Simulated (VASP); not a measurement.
**W4O: core-level shifts**

Aim: how the core levels of W4O differ from atom to atom, with and without the screening of the hole.

Calculated with VASP 6.6.1; PBEsol, no spin polarisation; plane waves and PAW (O, W), in the first sound run; inputs show where later runs differ.

**1. Set-up**

The cell holds 20 atoms: 4 O and 16 W. Cell: a = 6.340 Å, b = 5.491 Å, c = 23.675 Å, α = 90.0°, β = 90.0°, γ = 54.7°. It derives from W. Adsorbate: added O, site ontop, coverage in monolayers 1.0, cell 2x2, faces one. Regions: adsorbate, 4 atoms (4 O); layer 1, 4 atoms (4 W); layer 2, 4 atoms (4 W); layer 3, 4 atoms (4 W); other layers, 4 atoms (4 W). Vacuum lies along c.

**2. Relaxation**

The free atoms are relaxed first inside the given cell, which is kept (ISIF = 0), since local probes depend on the positions.

INCAR reads:

```
SYSTEM = W4O
PREC = Normal
ENCUT = 400
EDIFF = 1E-05
NELM = 100
ISMEAR = 0
SIGMA = 0.1
LREAL = Auto
ALGO = Fast
GGA = PS
NBANDS = 80
LWAVE = .FALSE.
LCHARG = .FALSE.
KPAR = 2
NCORE = 4
IBRION = 2
NSW = 50
ISIF = 0
EDIFFG = -0.05
```

POSCAR reads:

```
W4O
1.0
    6.3400000000      0.0000000000      0.0000000000
    3.1700000000      4.4830569927      0.0000000000
    0.0000000000      0.0000000000     23.6745854891
O W
4 16
Selective dynamics
Direct
    0.0022643220      0.0000000000      0.6832045910  T T T
    0.5016906910      0.5000000000      0.6832045910  T T T
    0.0025338310      0.5000000000      0.6832045910  T T T
    0.5012381630      0.0000000000      0.6832045910  T T T
    0.0000000000      0.0000000000      0.6008377840  T T T
    0.5000000000      0.0000000000      0.6008377840  T T T
    0.0000000000      0.5000000000      0.6008377840  T T T
    0.5000000000      0.5000000000      0.6008377840  T T T
    0.7500000000      0.5000000000      0.5061569930  T T T
    0.2500000000      0.5000000000      0.5061569930  T T T
    0.7500000000      0.0000000000      0.5061569930  T T T
    0.2500000000      0.0000000000      0.5061569930  T T T
    0.0000000000      0.0000000000      0.4114762010  F F F
    0.5000000000      0.0000000000      0.4114762010  F F F
    0.0000000000      0.5000000000      0.4114762010  F F F
    0.5000000000      0.5000000000      0.4114762010  F F F
    0.7500000000      0.5000000000      0.3167954090  F F F
    0.2500000000      0.5000000000      0.3167954090  F F F
    0.7500000000      0.0000000000      0.3167954090  F F F
    0.2500000000      0.0000000000      0.3167954090  F F F
```

KPOINTS reads:

```
Automatic mesh
0
Gamma
4 4 1
0 0 0
```

The projector-augmented-wave data sets are O and W (PBE family, release 64).

On the command line:

```bash
> mpirun -np 8 vasp_std
```

Log:

```text
[banner, memory and clock lines left out]
running    8 mpi-ranks, on    1 nodes
 distrk:  each k-point on    4 cores,    2 groups
 distr:  one band on    4 cores,    1 groups

 POSCAR found type information on POSCAR O W
 POSCAR found :  2 types and      20 ions
|                                                                             |
|               ----> ADVICE to this user running VASP <----                  |
|                                                                             |
|     You enforced a specific xc type in the INCAR file but a different       |
|     [... a line on the potential file left out ...]
|     I HOPE YOU KNOW WHAT YOU ARE DOING!                                     |
|                                                                             |

 LDA part: xc-table for (Slater+PW92), standard interpolation
 POSCAR, INCAR and KPOINTS ok, starting setup
 FFT: planning ... GRIDC
 FFT: planning ... GRID_SOFT
 FFT: planning ... GRID
 WAVECAR not read
 entering main loop
       N       E                     dE             d eps       ncg     rms          rms(c)
DAV:   1     0.611415877211E+03    0.61142E+03   -0.42191E+04  1600   0.101E+03
DAV:   2    -0.163057271088E+03   -0.77447E+03   -0.73787E+03  2224   0.267E+02
DAV:   3    -0.252075619711E+03   -0.89018E+02   -0.85445E+02  1936   0.865E+01
DAV:   4    -0.257647651670E+03   -0.55720E+01   -0.54807E+01  2568   0.190E+01
DAV:   5    -0.257781088441E+03   -0.13344E+00   -0.13244E+00  2320   0.320E+00    0.840E+01
RMM:   6    -0.306096792939E+03   -0.48316E+02   -0.82940E+01  1876   0.180E+01    0.649E+01
RMM:   7    -0.381110125377E+03   -0.75013E+02   -0.32897E+02  2426   0.421E+01    0.467E+01
RMM:   8    -0.330890208197E+03    0.50220E+02   -0.15700E+02  2011   0.270E+01    0.419E+01
RMM:   9    -0.267943538686E+03    0.62947E+02   -0.54156E+01  1702   0.189E+01    0.292E+01
RMM:  10    -0.251449839135E+03    0.16494E+02   -0.28082E+01  1944   0.119E+01    0.200E+01
RMM:  11    -0.248222720480E+03    0.32271E+01   -0.89442E+00  1725   0.733E+00    0.166E+01
RMM:  12    -0.243629832047E+03    0.45929E+01   -0.35554E+00  2059   0.416E+00    0.136E+01
RMM:  13    -0.243083785120E+03    0.54605E+00   -0.60526E-01  2171   0.145E+00    0.131E+01
RMM:  14    -0.242929784822E+03    0.15400E+00   -0.78598E-02  2153   0.535E-01    0.129E+01
RMM:  15    -0.243127313036E+03   -0.19753E+00   -0.19152E-02  2002   0.283E-01    0.130E+01
RMM:  16    -0.235561194354E+03    0.75661E+01   -0.95711E+00  2811   0.518E+00    0.401E+00
RMM:  17    -0.235610656588E+03   -0.49462E-01   -0.33725E-01  2278   0.104E+00    0.386E+00
RMM:  18    -0.235498322543E+03    0.11233E+00   -0.21111E-01  2238   0.835E-01    0.279E+00
RMM:  19    -0.235441288326E+03    0.57034E-01   -0.14355E-01  2115   0.718E-01    0.197E+00
RMM:  20    -0.235439668084E+03    0.16202E-02   -0.13029E-01  2173   0.732E-01    0.152E+00
RMM:  21    -0.235441710654E+03   -0.20426E-02   -0.92101E-02  1869   0.683E-01    0.104E+00
RMM:  22    -0.235424989872E+03    0.16721E-01   -0.12069E-02  1653   0.368E-01    0.791E-01
RMM:  23    -0.235426059401E+03   -0.10695E-02   -0.51857E-02  1974   0.384E-01    0.991E-01
RMM:  24    -0.235418473057E+03    0.75863E-02   -0.75902E-03  1796   0.225E-01    0.647E-01
RMM:  25    -0.235416145569E+03    0.23275E-02   -0.57053E-03  2091   0.138E-01    0.440E-01
RMM:  26    -0.235416110955E+03    0.34614E-04   -0.26758E-03  2089   0.966E-02    0.335E-01
RMM:  27    -0.235415600227E+03    0.51073E-03   -0.33766E-03  2124   0.897E-02    0.122E-01
RMM:  28    -0.235415929121E+03   -0.32889E-03   -0.12465E-03  2073   0.589E-02    0.885E-02
RMM:  29    -0.235416541320E+03   -0.61220E-03   -0.66459E-04  1929   0.418E-02    0.158E-01
RMM:  30    -0.235416332346E+03    0.20897E-03   -0.11441E-04  1527   0.264E-02    0.101E-01
RMM:  31    -0.235416597510E+03   -0.26516E-03   -0.97696E-05  1430   0.205E-02    0.770E-02
RMM:  32    -0.235416722524E+03   -0.12501E-03   -0.76606E-04  2176   0.416E-02    0.475E-02
RMM:  33    -0.235416809052E+03   -0.86528E-04   -0.13865E-04  1448   0.222E-02    0.375E-02
RMM:  34    -0.235416907946E+03   -0.98893E-04   -0.13589E-05  1020   0.109E-02    0.207E-02
RMM:  35    -0.235416965342E+03   -0.57396E-04   -0.21656E-05  1080   0.921E-03    0.168E-02
RMM:  36    -0.235416973287E+03   -0.79448E-05   -0.29822E-06   968   0.590E-03
   1 F= -.23541697E+03 E0= -.23537961E+03  d E =-.235417E+03
 curvature:   0.00 expect dE= 0.000E+00 dE for cont linesearch  0.000E+00
 trial: gam= 0.00000 g(F)=  0.161E+02 g(S)=  0.000E+00 ort = 0.000E+00 (trialstep = 0.100E+01)
 search vector abs. value=  0.161E+02
 bond charge predicted
       N       E                     dE             d eps       ncg     rms          rms(c)
DAV:   1    -0.191261966643E+03    0.44155E+02   -0.33128E+03  1600   0.188E+02    0.242E+01
RMM:   2    -0.212229219514E+03   -0.20967E+02   -0.20432E+02  1615   0.465E+01    0.522E+01
RMM:   3    -0.219152526943E+03   -0.69233E+01   -0.35122E+01  1905   0.169E+01    0.437E+01
RMM:   4    -0.211488879926E+03    0.76636E+01   -0.11465E+01  1715   0.866E+00    0.472E+01
RMM:   5    -0.207477024442E+03    0.40119E+01   -0.44764E+00  1687   0.698E+00    0.459E+01
RMM:   6    -0.207018988320E+03    0.45804E+00   -0.13944E+01  1848   0.965E+00    0.528E+01
RMM:   7    -0.212997568494E+03   -0.59786E+01   -0.19621E+01  2031   0.115E+01    0.685E+01
RMM:   8    -0.216621410940E+03   -0.36238E+01   -0.29399E+00  1713   0.487E+00    0.823E+01
RMM:   9    -0.224139866204E+03   -0.75185E+01   -0.55462E+00  1830   0.631E+00    0.980E+01
RMM:  10    -0.240882267120E+03   -0.16742E+02   -0.11321E+01  2059   0.867E+00    0.130E+02
RMM:  11    -0.240038979366E+03    0.84329E+00   -0.50236E-01  1831   0.195E+00    0.128E+02
RMM:  12    -0.241265869055E+03   -0.12269E+01   -0.16468E-01  1870   0.108E+00    0.129E+02
RMM:  13    -0.231227297785E+03    0.10039E+02   -0.29164E+00  2382   0.439E+00    0.111E+02
RMM:  14    -0.210816410110E+03    0.20411E+02   -0.40165E+01  2817   0.159E+01    0.365E+01
RMM:  15    -0.206720757287E+03    0.40957E+01   -0.23808E+01  2770   0.116E+01    0.289E+01
RMM:  16    -0.206834798252E+03   -0.11404E+00   -0.28674E-01  1964   0.127E+00    0.274E+01
RMM:  17    -0.206757267862E+03    0.77530E-01   -0.15032E-01  2050   0.812E-01    0.270E+01
RMM:  18    -0.205959282281E+03    0.79799E+00   -0.97171E-01  2495   0.234E+00    0.119E+01
RMM:  19    -0.206077635143E+03   -0.11835E+00   -0.14280E+00  2540   0.258E+00    0.471E+00
RMM:  20    -0.206180389722E+03   -0.10275E+00   -0.22034E-01  1845   0.103E+00    0.513E+00
RMM:  21    -0.205952140645E+03    0.22825E+00   -0.95014E-02  1700   0.798E-01    0.678E+00
RMM:  22    -0.205787974569E+03    0.16417E+00   -0.12374E-01  1929   0.789E-01    0.663E+00
RMM:  23    -0.205711379059E+03    0.76596E-01   -0.42987E-02  1903   0.495E-01    0.588E+00
RMM:  24    -0.205518562812E+03    0.19282E+00   -0.30383E-01  2351   0.119E+00    0.283E+00
RMM:  25    -0.205456017835E+03    0.62545E-01   -0.12656E-01  2162   0.725E-01    0.188E+00
RMM:  26    -0.205448391600E+03    0.76262E-02   -0.26519E-02  2087   0.325E-01    0.224E+00
RMM:  27    -0.205449437412E+03   -0.10458E-02   -0.79121E-03  1982   0.185E-01    0.253E+00
RMM:  28    -0.205448080930E+03    0.13565E-02   -0.15979E-02  2025   0.272E-01    0.158E+00
RMM:  29    -0.205447739804E+03    0.34113E-03   -0.84684E-03  2057   0.219E-01    0.790E-01
RMM:  30    -0.205448159459E+03   -0.41966E-03   -0.42235E-03  2012   0.162E-01    0.442E-01
RMM:  31    -0.205448436312E+03   -0.27685E-03   -0.13070E-03  1875   0.997E-02    0.322E-01
RMM:  32    -0.205447839952E+03    0.59636E-03   -0.64497E-04  1772   0.619E-02    0.228E-01
RMM:  33    -0.205447052393E+03    0.78756E-03   -0.17218E-03  2018   0.805E-02    0.142E-01
RMM:  34    -0.205446765705E+03    0.28669E-03   -0.10994E-03  1974   0.673E-02    0.693E-02
RMM:  35    -0.205446958816E+03   -0.19311E-03   -0.51785E-04  1991   0.458E-02    0.100E-01
RMM:  36    -0.205447138115E+03   -0.17930E-03   -0.20332E-04  1751   0.332E-02    0.829E-02
RMM:  37    -0.205447192351E+03   -0.54237E-04   -0.29602E-05  1131   0.178E-02    0.814E-02
RMM:  38    -0.205447229655E+03   -0.37304E-04   -0.21401E-05  1034   0.124E-02    0.495E-02
RMM:  39    -0.205447247105E+03   -0.17450E-04   -0.31146E-05  1158   0.128E-02    0.222E-02
RMM:  40    -0.205447263208E+03   -0.16103E-04   -0.77621E-06   984   0.806E-03    0.123E-02
RMM:  41    -0.205447275750E+03   -0.12542E-04   -0.43456E-06   952   0.582E-03    0.135E-02
RMM:  42    -0.205447296410E+03   -0.20660E-04   -0.11213E-05   983   0.819E-03    0.419E-03
RMM:  43    -0.205447306044E+03   -0.96340E-05   -0.39462E-06   859   0.566E-03
   2 F= -.20544731E+03 E0= -.20541197E+03  d E =0.299697E+02
[... from here on, the cycles between the ionic steps are left out ...]
   3 F= -.23689102E+03 E0= -.23685720E+03  d E =-.147404E+01
   4 F= -.23789948E+03 E0= -.23786785E+03  d E =-.248250E+01
   5 F= -.23843809E+03 E0= -.23840777E+03  d E =-.302112E+01
   6 F= -.23915656E+03 E0= -.23912700E+03  d E =-.373958E+01
   7 F= -.23924029E+03 E0= -.23921071E+03  d E =-.382331E+01
   8 F= -.23924195E+03 E0= -.23921245E+03  d E =-.382497E+01
   9 F= -.23926100E+03 E0= -.23923149E+03  d E =-.190501E-01
  10 F= -.23927044E+03 E0= -.23924100E+03  d E =-.284961E-01
  11 F= -.23927094E+03 E0= -.23924148E+03  d E =-.289943E-01
  12 F= -.23927875E+03 E0= -.23924946E+03  d E =-.780844E-02
  13 F= -.23927884E+03 E0= -.23924953E+03  d E =-.789376E-02
  14 F= -.23928257E+03 E0= -.23925334E+03  d E =-.373006E-02
  15 F= -.23929253E+03 E0= -.23926341E+03  d E =-.136946E-01
  16 F= -.23931116E+03 E0= -.23928226E+03  d E =-.323231E-01
  17 F= -.23932290E+03 E0= -.23929426E+03  d E =-.440622E-01
  18 F= -.23932385E+03 E0= -.23929516E+03  d E =-.450164E-01
  19 F= -.23932301E+03 E0= -.23929428E+03  d E =-.441755E-01
  20 F= -.23932398E+03 E0= -.23929528E+03  d E =-.451496E-01
  21 F= -.23932419E+03 E0= -.23929550E+03  d E =-.204549E-03
  22 F= -.23932420E+03 E0= -.23929553E+03  d E =-.210905E-03
 curvature:  -1.06 expect dE=-0.817E-03 dE for cont linesearch -0.521E-07
 trial: gam= 0.28688 g(F)=  0.774E-03 g(S)=  0.000E+00 ort =-0.235E-04 (trialstep = 0.364E+00)
 search vector abs. value=  0.168E-02
 bond charge predicted
       N       E                     dE             d eps       ncg     rms          rms(c)
DAV:   1    -0.239324307280E+03   -0.11552E-03   -0.30676E-02  1632   0.536E-01    0.478E-02
RMM:   2    -0.239324409081E+03   -0.10180E-03   -0.40847E-04  1645   0.728E-02    0.529E-02
RMM:   3    -0.239324335792E+03    0.73289E-04   -0.12568E-04  1722   0.311E-02    0.350E-02
RMM:   4    -0.239324322814E+03    0.12978E-04   -0.21951E-05  1014   0.148E-02    0.224E-02
RMM:   5    -0.239324322473E+03    0.34097E-06   -0.10548E-05   958   0.106E-02
  23 F= -.23932432E+03 E0= -.23929567E+03  d E =-.126960E-03
 trial-energy change:   -0.000127  1 .order   -0.000214   -0.000279   -0.000148
 step:   0.7748(harm=  0.7748)  dis= 0.00062  next Energy=  -239.324493 (dE=-0.297E-03)
 reached required accuracy - stopping structural energy minimisation
```

It took 9.2 min on 8 MPI ranks of AMD EPYC 7R43, shared host; peak memory 1.6 GiB; 74 min of CPU time.

Lines that name or quote the potential files are left out of all logs, and their timing lines are given in words.

(Continued in part 2 of 4.)

[Lines on the potential files, build, host, timing and source positions are cut from VASP's logs without a mark.]

[Logs are printed without paths, hosts, clocks, repeated set-up lines and the standing remarks that a program may print on its own settings, such as how far it seeks lower states.]

[Hosts, paths, dates, database ids (printed as entryN), source tags and the programs' standing remarks are cut or masked in the printed files.]
